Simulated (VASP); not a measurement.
## Tl: surface energy and work function by face

How do surface energy, work function and relaxation of Tl depend on the face?

Main program and level: VASP 6.6.1; PBE; plane waves and PAW (Tl).

**1. Starting point**

It takes space group P6_3/mmc (No. 194, hexagonal). Conventional cell: a = 3.460 Å, b = 3.460 Å, c = 5.533 Å, α = 90.00°, β = 90.00°, γ = 120.00°. Tl has 12 Tl at 3.41 to 3.46 Å nearest.

As a file:

```cif
data_structure
_symmetry_space_group_name_H-M 'P 1'
_symmetry_Int_Tables_number 1
_cell_length_a 3.4600
_cell_length_b 3.4600
_cell_length_c 5.5325
_cell_angle_alpha 90.000
_cell_angle_beta 90.000
_cell_angle_gamma 120.000
_cell_volume 57.36
loop_
_atom_site_label
_atom_site_type_symbol
_atom_site_fract_x
_atom_site_fract_y
_atom_site_fract_z
_atom_site_occupancy
Tl1 Tl 0.00000 0.00000 0.00000 1
Tl2 Tl 0.33333 0.66667 0.50000 1
```

**2. The bulk reference, job relaxation, k-mesh 13×13×7**

The bulk crystal is relaxed first, so that the slabs are cut at this functional's lattice.

The input, INCAR:

```
SYSTEM = Tl
PREC = Accurate
ENCUT = 420
EDIFF = 1E-06
NELM = 120
ISMEAR = 1
SIGMA = 0.15
LREAL = .FALSE.
ALGO = Normal
GGA = PE
NBANDS = 9
LORBIT = 11
LWAVE = .FALSE.
LCHARG = .FALSE.
KPAR = 4
LASPH = .TRUE.
IBRION = 2
NSW = 30
ISIF = 3
EDIFFG = -0.01
POTIM = 0.4
```

The input, POSCAR:

```
Tl
1.0
    3.4600000000      0.0000000000      0.0000000000
   -1.7300000000      2.9964478971      0.0000000000
    0.0000000000      0.0000000000      5.5325400000
Tl
2
Direct
    0.0000000000      0.0000000000      0.0000000000
    0.3333333333      0.6666666667      0.5000000000
```

The input, KPOINTS:

```
Automatic mesh
0
Gamma
13 13 7
0 0 0
```

The projector-augmented-wave data sets are Tl (PBE family, release 64).

On the command line:

```sh
$ mpirun -np 4 vasp_std
```

The program printed:

```text
[banner, memory and clock lines left out]
running    4 mpi-ranks, on    1 nodes
 distrk:  each k-point on    1 cores,    4 groups
 distr:  one band on    1 cores,    1 groups

 POSCAR found type information on POSCAR Tl
 POSCAR found :  1 types and       2 ions
 LDA part: xc-table for (Slater+PW92), standard interpolation
 POSCAR, INCAR and KPOINTS ok, starting setup
 FFT: planning ... GRIDC
 FFT: planning ... GRID_SOFT
 FFT: planning ... GRID
 WAVECAR not read
 entering main loop
       N       E                     dE             d eps       ncg     rms          rms(c)
DAV:   1     0.141186232327E+02    0.14119E+02   -0.16233E+03  1512   0.403E+02
DAV:   2    -0.383088787041E+01   -0.17950E+02   -0.17540E+02  2158   0.622E+01
DAV:   3    -0.447722566388E+01   -0.64634E+00   -0.64550E+00  2017   0.129E+01
DAV:   4    -0.448249951144E+01   -0.52738E-02   -0.52734E-02  1833   0.135E+00
DAV:   5    -0.448258029319E+01   -0.80782E-04   -0.80781E-04  1858   0.152E-01    0.571E-01
DAV:   6    -0.446339545258E+01    0.19185E-01   -0.41156E-03  1730   0.281E-01    0.346E-01
DAV:   7    -0.445203768136E+01    0.11358E-01   -0.11082E-02  1577   0.454E-01    0.353E-02
DAV:   8    -0.445218153974E+01   -0.14386E-03   -0.26937E-04  1898   0.880E-02    0.577E-03
DAV:   9    -0.445217937896E+01    0.21608E-05   -0.54513E-06  1826   0.130E-02    0.131E-03
DAV:  10    -0.445218321025E+01   -0.38313E-05   -0.10448E-06  1050   0.462E-03    0.488E-04
DAV:  11    -0.445218342199E+01   -0.21174E-06   -0.58386E-08   855   0.153E-03
   1 F= -.44521834E+01 E0= -.44522350E+01  d E =-.445218E+01
 curvature:   0.00 expect dE= 0.000E+00 dE for cont linesearch  0.000E+00
 trial: gam= 0.00000 g(F)=  0.357E-49 g(S)=  0.597E-01 ort = 0.000E+00 (trialstep = 0.100E+01)
 search vector abs. value=  0.597E-01
 bond charge predicted
       N       E                     dE             d eps       ncg     rms          rms(c)
DAV:   1    -0.450023077152E+01   -0.48048E-01   -0.53406E-01  1726   0.286E+00    0.367E-01
DAV:   2    -0.449372240490E+01    0.65084E-02   -0.81940E-03  1653   0.534E-01    0.219E-01
DAV:   3    -0.448956996379E+01    0.41524E-02   -0.70480E-03  1574   0.334E-01    0.217E-02
DAV:   4    -0.448961338606E+01   -0.43422E-04   -0.11172E-04  1891   0.670E-02    0.192E-02
DAV:   5    -0.448966088380E+01   -0.47498E-04   -0.24286E-05  1582   0.268E-02    0.231E-03
DAV:   6    -0.448966097168E+01   -0.87881E-07   -0.27663E-07  1240   0.341E-03
   2 F= -.44896610E+01 E0= -.44898657E+01  d E =-.374775E-01
[...]
3 F= -.44936201E+01 E0= -.44938376E+01  d E =-.414367E-01
[...]
4 F= -.44936820E+01 E0= -.44938979E+01  d E =-.414985E-01
[...]
5 F= -.44954896E+01 E0= -.44955808E+01  d E =-.180761E-02
[...]
6 F= -.44969760E+01 E0= -.44970006E+01  d E =-.329402E-02
 curvature:  -1.69 expect dE=-0.710E-04 dE for cont linesearch -0.709E-04
 ZBRENT: extrapolating
 opt :   3.4681  next Energy=    -4.497052 (dE=-0.337E-02)
 bond charge predicted
       N       E                     dE             d eps       ncg     rms          rms(c)
DAV:   1    -0.449707126254E+01   -0.95415E-04   -0.78396E-03  1776   0.462E-01    0.246E-02
DAV:   2    -0.449706616983E+01    0.50927E-05   -0.72955E-05  1609   0.499E-02    0.158E-02
DAV:   3    -0.449705761644E+01    0.85534E-05   -0.10991E-05  1667   0.152E-02    0.959E-04
DAV:   4    -0.449705757313E+01    0.43312E-07   -0.40836E-07  1090   0.326E-03
   7 F= -.44970576E+01 E0= -.44971179E+01  d E =-.337561E-02
 curvature:  -1.81 expect dE=-0.403E-05 dE for cont linesearch -0.254E-06
 trial: gam=-0.00106 g(F)=  0.213E-53 g(S)=  0.223E-05 ort = 0.168E-04 (trialstep = 0.157E+01)
 search vector abs. value=  0.219E-05
 reached required accuracy - stopping structural energy minimisation
```

Elapsed: 13 s, on 4 MPI ranks of Intel Xeon 6975P-C (Granite Rapids), shared host; peak memory 0.73 GiB; 49 s of CPU time.

Lines that name or quote the potential files are left out of all logs, and their timing lines are given in words.

Parts of OUTCAR (step 2):

```text
ion  position               nearest neighbor table
   1  0.000  0.000  0.000-   2 3.41   2 3.41   2 3.41   2 3.41   2 3.41   2 3.41
   2  0.333  0.667  0.500-   1 3.41   1 3.41   1 3.41   1 3.41   1 3.41   1 3.41

  LATTYP: Found a hexagonal cell.
 ALAT       =     3.4600000000
 C/A-ratio  =     1.5990000000

 Subroutine GETGRP returns: Found 24 space group operations
 (whereof 12 operations were pure point group operations)

The static configuration has the point symmetry D_3h.
 The point group associated with its full space group is D_6h.

 Found     84 irreducible k-points:

   k-points           NKPTS =     84   k-points in BZ     NKDIM =     84   number of bands    NBANDS=      9

   dimension x,y,z NGX =    24 NGY =   24 NGZ =   40
   dimension x,y,z NGXF=    48 NGYF=   48 NGZF=   80

   ENCUT  =  420.0 eV  30.87 Ry    5.56 a.u.   5.78  5.78  9.24*2*pi/ulx,y,z

   NELECT =       6.0000    total number of electrons

 k-points in reciprocal lattice and weights: Automatic mesh
   0.00000000  0.00000000  0.00000000       0.001
   0.07692308 -0.00000000  0.00000000       0.005
   0.15384615 -0.00000000  0.00000000       0.005
   0.23076923 -0.00000000  0.00000000       0.005
   0.30769231 -0.00000000  0.00000000       0.005
   0.38461538 -0.00000000  0.00000000       0.005
   0.46153846  0.00000000  0.00000000       0.005
   0.07692308  0.07692308  0.00000000       0.005
   0.15384615  0.07692308  0.00000000       0.010
[...]
0.38461538  0.23076923  0.42857143       0.010
   0.30769231  0.30769231  0.42857143       0.010

 average (electrostatic) potential at core
       1 -41.4666       2 -41.4666

 E-fermi :   3.8694

 k-point     1 :       0.0000    0.0000    0.0000
  band No.  band energies     occupation
      1      -5.6001      2.00000
      2      -1.0089      2.00000
      3       1.4896      2.00000
      4      10.7782      0.00000
      5      10.7782      0.00000
      6      12.3423      0.00000
      7      12.3423      0.00000
      8      12.5873      0.00000
    ...

 k-point     2 :       0.0769   -0.0000    0.0000
  band No.  band energies     occupation
      1      -5.5014      2.00000
      2      -0.9378      2.00000
      3       1.6148      2.00000
      4       9.6175      0.00000
      5      10.3204      0.00000
      6      11.6688      0.00000
      7      12.7381      0.00000
      8      13.3070      0.00000
    ...

 k-point     3 :       0.1538   -0.0000    0.0000
  band No.  band energies     occupation
      1      -5.2048      2.00000
      2      -0.7293      2.00000
      3       1.9843      2.00000
      4       7.7414      0.00000
      5       9.5168      0.00000
      6      10.6101      0.00000
      7      12.4460      0.00000
      8      12.6280      0.00000
    ...

  Total        0.0071654      0.0071654      0.0035668      0.0000000     -0.0000000      0.0000000
  in kB        0.1841622      0.1841622      0.0916714      0.0000000     -0.0000000      0.0000000
  external PRESSURE =       0.1533319 kB  Pullay stress =       0.0000000 kB

  energy-cutoff  :      420.00
  volume of cell :       62.34
      direct lattice vectors                 reciprocal lattice vectors
     3.603550517  0.000000000  0.000000000     0.277504088  0.160217060  0.000000000
    -1.801775259  3.120766292 -0.000000000    -0.000000000  0.320434120  0.000000000
     0.000000000 -0.000000000  5.543169403    -0.000000000  0.000000000  0.180402208

 POSITION                                       TOTAL-FORCE (eV/Angst)
 -----------------------------------------------------------------------------------
      0.00000     -0.00000      5.54317        -0.000000      0.000000      0.000000
     -0.00000      2.08051      2.77158         0.000000     -0.000000     -0.000000
 -----------------------------------------------------------------------------------
    total drift:                                0.000000     -0.000000     -0.000000

  FREE ENERGIE OF THE ION-ELECTRON SYSTEM (eV)
  ---------------------------------------------------
  free  energy   TOTEN  =        -4.4970575731 eV

  energy  without entropy=       -4.4972385295  energy(sigma->0) =       -4.49711789

 reached required accuracy - stopping structural energy minimisation

 total charge
# of ion       s       p       d       tot
------------------------------------------
    1        1.641   0.648   0.056   2.345
    2        1.641   0.648   0.056   2.345
--------------------------------------------------
tot          3.282   1.296   0.112   4.690

[... 3 further parts left out ...]
```

CONTCAR:

```
Tl
   1.00000000000000
     3.6035505174097966    0.0000000000000000    0.0000000000000000
    -1.8017752587048983    3.1207662919040193   -0.0000000000000000
     0.0000000000000000   -0.0000000000000000    5.5431694026085001
  Tl
     2
Direct
     0.0000000000000000    0.0000000000000000    1.0000000000000000
     0.3333333332999970    0.6666666667000030    0.5000000000000000
```

After so large a change of volume the plane waves of the start cell no longer fit, so the final stress carries a basis-set error. The data set Tl keeps the semicore shell frozen, which is cheaper and a little less accurate. The run keeps the 24 symmetry operations of its start, so it cannot find a distortion of lower symmetry.

Step by step:

```
step  energy less that of the first step (eV)  largest force (eV/Å)  pressure (GPa)  volume (Å³)
   1                                   0.0000                0.0000            2.78        57.36
   2                                  -0.0375                0.0000            0.70        60.72
   3                                  -0.0414                0.0000           -0.18        62.60
   4                                  -0.0415                0.0000           -0.10        62.41
   5                                  -0.0433                0.0000           -0.07        62.39
   6                                  -0.0448                0.0000            0.00        62.35
   7                                  -0.0449                0.0000            0.02        62.34
```

```
conventional cell, symmetrised  before  after  change
                         a (Å)   3.460  3.604  +4.1 %
                         b (Å)   3.460  3.604  +4.1 %
                         c (Å)   5.533  5.543  +0.2 %
              volume (Å³/atom)   28.68  31.17  +8.7 %
```

Final coordinates:

```xyz
2
Lattice="3.6036 0.0000 0.0000 -1.8018 3.1208 0.0000 0.0000 0.0000 5.5432" Properties=species:S:1:pos:R:3 pbc="T T T"
Tl    0.0000    0.0000    0.0000
Tl    0.0000    2.0805    2.7716
```

Numbers from this step:

* electronic cycles: 39
* electrons: 6
* free energy (TOTEN): -4.497 eV
* energy at zero smearing: -4.497 eV
* Fermi energy: 3.869 eV
* metallic: yes

The run ended after 7 ionic steps, 0.045 eV below its first step, once forces and stress met EDIFFG = -0.01.

Energy at zero smearing: -4.49712 eV.

**3. The bulk reference, job self-consistent run, k-mesh 15×15×9**

The input, INCAR:

```
SYSTEM = Tl
PREC = Normal
ENCUT = 320
EDIFF = 1E-06
NELM = 120
ISMEAR = 1
SIGMA = 0.15
LREAL = .FALSE.
ALGO = Fast
GGA = PE
NBANDS = 9
LORBIT = 11
LWAVE = .FALSE.
LCHARG = .FALSE.
KPAR = 4
LASPH = .TRUE.
```

The input, POSCAR:

```
Tl
1.0
    3.6035505174      0.0000000000      0.0000000000
   -1.8017752587      3.1207662919      0.0000000000
    0.0000000000      0.0000000000      5.5431694026
Tl
2
Direct
    0.0000000000      0.0000000000      0.0000000000
    0.3333333333      0.6666666667      0.5000000000
```

The input, KPOINTS:

```
Automatic mesh
0
Gamma
15 15 9
0 0 0
```

On the command line:

```sh
$ mpirun -np 4 vasp_std
```

The program printed:

```text
[... set-up lines as in an earlier step ...]
 entering main loop
       N       E                     dE             d eps       ncg     rms          rms(c)
DAV:   1     0.113576634517E+02    0.11358E+02   -0.13168E+03  2430   0.313E+02
DAV:   2    -0.395054708861E+01   -0.15308E+02   -0.14984E+02  3389   0.543E+01
DAV:   3    -0.450205363512E+01   -0.55151E+00   -0.54829E+00  3211   0.118E+01
DAV:   4    -0.450736818185E+01   -0.53145E-02   -0.53137E-02  3002   0.132E+00
DAV:   5    -0.450744183782E+01   -0.73656E-04   -0.73655E-04  2983   0.138E-01    0.529E-01
RMM:   6    -0.449252315401E+01    0.14919E-01   -0.30367E-03  2508   0.268E-01    0.326E-01
RMM:   7    -0.448355040886E+01    0.89727E-02   -0.11211E-02  2542   0.515E-01    0.314E-02
RMM:   8    -0.448377233369E+01   -0.22192E-03   -0.92600E-04  2674   0.195E-01    0.130E-02
RMM:   9    -0.448378286738E+01   -0.10534E-04   -0.21189E-04  2978   0.876E-02    0.476E-03
RMM:  10    -0.448379006579E+01   -0.71984E-05   -0.24369E-05  2792   0.338E-02    0.178E-03
RMM:  11    -0.448379204731E+01   -0.19815E-05   -0.68611E-06  2788   0.166E-02    0.101E-03
RMM:  12    -0.448379230353E+01   -0.25622E-06   -0.13795E-06  2004   0.747E-03
   1 F= -.44837923E+01 E0= -.44833619E+01  d E =-.129107E-02
```

Run time: 2.6 s. Hardware: 4 MPI ranks; peak memory 0.54 GiB; 7.9 s of CPU time.

OUTCAR, selected parts (step 3):

```text
  LATTYP: Found a hexagonal cell.
 ALAT       =     3.6035505174
 C/A-ratio  =     1.5382521699

 Found    135 irreducible k-points:

   k-points           NKPTS =    135   k-points in BZ     NKDIM =    135   number of bands    NBANDS=      9

   dimension x,y,z NGX =    16 NGY =   16 NGZ =   24
   dimension x,y,z NGXF=    32 NGYF=   32 NGZF=   48

   ENCUT  =  320.0 eV  23.52 Ry    4.85 a.u.   5.26  5.26  8.09*2*pi/ulx,y,z

   NELECT =       6.0000    total number of electrons

 E-fermi :   3.9107

 k-point     1 :       0.0000    0.0000    0.0000
  band No.  band energies     occupation
      1      -5.6008      2.00000
      2      -1.0098      2.00000
      3       1.4889      2.00000
      4      10.7773      0.00000
      5      10.7773      0.00000
      6      12.3415      0.00000
      7      12.3415      0.00000
      8      12.5855      0.00000
    ...

 k-point     2 :       0.0667   -0.0000    0.0000
  band No.  band energies     occupation
      1      -5.5266      2.00000
      2      -0.9563      2.00000
      3       1.5830      2.00000
      4       9.8454      0.00000
      5      10.4156      0.00000
      6      11.7909      0.00000
      7      12.6597      0.00000
      8      13.1841      0.00000
    ...

  Total       -0.1019140     -0.1019140      0.2076325      0.0000000     -0.0000000      0.0000000
  in kB       -2.6193557     -2.6193557      5.3364930      0.0000000     -0.0000000      0.0000000
  external PRESSURE =       0.0325939 kB  Pullay stress =       0.0000000 kB

  energy-cutoff  :      320.00
  volume of cell :       62.34
      direct lattice vectors                 reciprocal lattice vectors
     3.603550517  0.000000000  0.000000000     0.277504088  0.160217060  0.000000000
    -1.801775259  3.120766292  0.000000000     0.000000000  0.320434120  0.000000000
     0.000000000  0.000000000  5.543169403     0.000000000  0.000000000  0.180402208

 POSITION                                       TOTAL-FORCE (eV/Angst)
 -----------------------------------------------------------------------------------
      0.00000      0.00000      0.00000        -0.000000      0.000000      0.000000
     -0.00000      2.08051      2.77158         0.000000      0.000000      0.000000
 -----------------------------------------------------------------------------------
    total drift:                               -0.000000      0.000000     -0.000000

  FREE ENERGIE OF THE ION-ELECTRON SYSTEM (eV)
  ---------------------------------------------------
  free  energy   TOTEN  =        -4.4837923035 eV

  energy  without entropy=       -4.4825012332  energy(sigma->0) =       -4.48336195

 total charge
# of ion       s       p       d       tot
------------------------------------------
    1        1.640   0.649   0.056   2.345
    2        1.640   0.649   0.056   2.345
--------------------------------------------------
tot          3.280   1.297   0.113   4.690

[... 2 parts as in an earlier step ...]

[... 7 further parts left out ...]
```

This step gave:

```
electronic cycles       : 12
free energy (TOTEN)     : -4.484 eV
energy at zero smearing : -4.483 eV
Fermi energy            : 3.911 eV
```

Energy at zero smearing: -4.48336 eV.

The run ends at a pressure of 0.00 GPa.

[end of part 1 of 4]

[Lines on the potential files, build, host, timing and source positions are cut from VASP's logs without a mark.]

[Logs are printed without paths, hosts, clocks, repeated set-up lines and the standing remarks that a program may print on its own settings, such as how far it seeks lower states.]

[Hosts, paths, dates, database ids (printed as entryN), source tags and the programs' standing remarks are cut or masked in the printed files.]

[Runs that stopped without an error message from VASP are left out.]

[In band tables of VASP the shares of atoms and orbitals are scaled to a sum of 1 inside the atoms' spheres.]
